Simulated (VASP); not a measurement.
All values below come from revPBE GGA, VASP's PBE PAW potentials (set 64) (plane waves; VASP 6.6.1).

The input files of a VASP run:

### INCAR
```
# general
SYSTEM=Li2S
PREC  =Accurate
ENCUT =520
LREAL =.FALSE.
LASPH =.TRUE.
ICHARG=11

# electronic loop
EDIFF =1E-7
NELM  =100
ALGO  =Normal

# smearing
ISMEAR=0
SIGMA =0.05

# functional
GGA   =RE

# output
LWAVE =.FALSE.
LCHARG=.FALSE.
LORBIT=11
```

KPOINTS:
```
k-points along high-symmetry lines
15
Line-mode
Reciprocal
  0.000000   0.000000   0.000000 ! GAMMA
  0.500000   0.000000   0.500000 ! X

  0.500000   0.000000   0.500000 ! X
  0.625000   0.250000   0.625000 ! U

  0.375000   0.375000   0.750000 ! K
  0.000000   0.000000   0.000000 ! GAMMA

  0.000000   0.000000   0.000000 ! GAMMA
  0.500000   0.500000   0.500000 ! L

  0.500000   0.500000   0.500000 ! L
  0.500000   0.250000   0.750000 ! W

  0.500000   0.250000   0.750000 ! W
  0.500000   0.000000   0.500000 ! X
```

### POSCAR
```
Li2S
1.0
  0.0000000000   2.8799227251   2.8799227251
  2.8799227251   0.0000000000   2.8799227251
  2.8799227251   2.8799227251   0.0000000000
Li S
2 1
Cartesian
  1.4399613626   1.4399613626   1.4399613626
  4.3198840877   4.3198840877   4.3198840877
  0.0000000000   2.8799227251   2.8799227251
```

POTCAR, in this order: Li_sv S (PBE.64 set). Program: vasp_std. Read from the step before: CHGCAR.

Output of the run:

File OSZICAR:
```
       N       E                     dE             d eps       ncg     rms          rms(c)
DAV:   1     0.401991020723E+02    0.40199E+02   -0.56730E+03  1800   0.116E+03
DAV:   2    -0.492792595659E+01   -0.45127E+02   -0.42971E+02  2298   0.195E+02
DAV:   3    -0.106252743221E+02   -0.56973E+01   -0.56829E+01  3208   0.565E+01
DAV:   4    -0.108971227479E+02   -0.27185E+00   -0.27169E+00  2556   0.130E+01
DAV:   5    -0.109044425402E+02   -0.73198E-02   -0.73191E-02  2696   0.194E+00
DAV:   6    -0.109045712265E+02   -0.12869E-03   -0.12869E-03  2700   0.247E-01
DAV:   7    -0.109045746824E+02   -0.34559E-05   -0.34559E-05  2916   0.307E-02
DAV:   8    -0.109045747463E+02   -0.63893E-07   -0.63873E-07  2632   0.370E-03
   1 F= -.10904575E+02 E0= -.10904575E+02  d E =-.600920E-17
```

File OUTCAR:
```
 val. band max:        1.3517770759   @ k =   0.0000   0.0000   0.0000

 cond. band min:       4.8802618487   @ k =   0.5000   0.0000   0.5000



 k-point     1 :       0.0000    0.0000    0.0000
  band No.  band energies     occupation
      1     -43.0602      2.00000
      2     -43.0239      2.00000
      3      -9.5776      2.00000
      4       1.3518      2.00000
      5       1.3518      2.00000
      6       1.3518      2.00000
      7       5.6032      0.00000
      8       7.6732      0.00000
      9       7.6732      0.00000
     10       7.6732      0.00000

 k-point     2 :       0.0357    0.0000    0.0357
  band No.  band energies     occupation
      1     -43.0600      2.00000
      2     -43.0242      2.00000
      3      -9.5716      2.00000
      4       1.3062      2.00000
      5       1.3292      2.00000
      6       1.3292      2.00000
      7       5.6601      0.00000
      8       7.6823      0.00000
      9       7.7141      0.00000
     10       7.7141      0.00000

 k-point     3 :       0.0714    0.0000    0.0714
  band No.  band energies     occupation
      1     -43.0597      2.00000
      2     -43.0246      2.00000
      3      -9.5538      2.00000
      4       1.1790      2.00000
      5       1.2641      2.00000
      6       1.2641      2.00000
      7       5.8158      0.00000
      8       7.7092      0.00000
      9       7.8343      0.00000
     10       7.8343      0.00000

 k-point     4 :       0.1071    0.0000    0.1071
  band No.  band energies     occupation
      1     -43.0590      2.00000
      2     -43.0253      2.00000
      3      -9.5248      2.00000
      4       0.9923      2.00000
      5       1.1632      2.00000
      6       1.1632      2.00000
      7       6.0303      0.00000
      8       7.7527      0.00000
      9       8.0269      0.00000
     10       8.0269      0.00000

 k-point     5 :       0.1429    0.0000    0.1429
  band No.  band energies     occupation
...
```

The density is held fixed in this step, so its total energy and stress have no physical meaning.

The compound is Li2S in the antifluorite structure. It was relaxed first.
